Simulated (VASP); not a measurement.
Method: PBE GGA, VASP's PBE PAW potentials (set 64) (plane waves; VASP).

Input for VASP

KPOINTS:
```
K-points
0
G
 8 8 8
```

### INCAR
```
# general
SYSTEM =Sn
PREC   =Accurate
ENCUT  =500   # plane-wave cut-off (eV)
LREAL  =F
LASPH  =T   # aspherical one-centre terms

# electronic loop
EDIFF  =1E-6   # SCF stop (eV)
NELM   =100
ALGO   =Normal   # blocked Davidson
LMAXMIX=4   # l cut-off of mixed one-centre charges

# smearing
ISMEAR =0   # Gaussian
SIGMA  =0.05   # width (eV)

# functional
GGA    =PE

# ions
IBRION =2   # conjugate gradients
NSW    =40
ISIF   =3
EDIFFG =-0.02   # ionic stop
PSTRESS=300

# output
LWAVE  =F
LCHARG =F
```

### POSCAR
```
Sn
1.0
  0.0000000000   2.9565314118   2.9565314118
  2.9565314118   0.0000000000   2.9565314118
  2.9565314118   2.9565314118   0.0000000000
Sn
2
direct
  0.0000000000   0.0000000000   1.0000000000
  0.2500000000   0.2500000000   0.2500000000
```

POTCAR, in this order: Sn_d (PBE.64 set). Program: vasp_std.

Problem. What will the output report for the number of irreducible k-points (NKPTS), largest plane-wave count, number of space-group operations, FFT grid (NGX, NGY, NGZ)?

Solution. 
```json
{
 "number of irreducible k-points (NKPTS)": "29",
 "largest_plane_wave_count": "1363",
 "number_of_space_group_operations": "48",
 "FFT grid (NGX, NGY, NGZ)": "30 × 30 × 30"
}
```

The compound is Sn in the diamond structure, grey tin, stable below 13 °C at ambient pressure. This run relaxes it under an external pressure of 30 GPa, where the diamond structure is hypothetical: real tin takes denser structures. Symmetry was kept, so distortions that lower it aren't found.
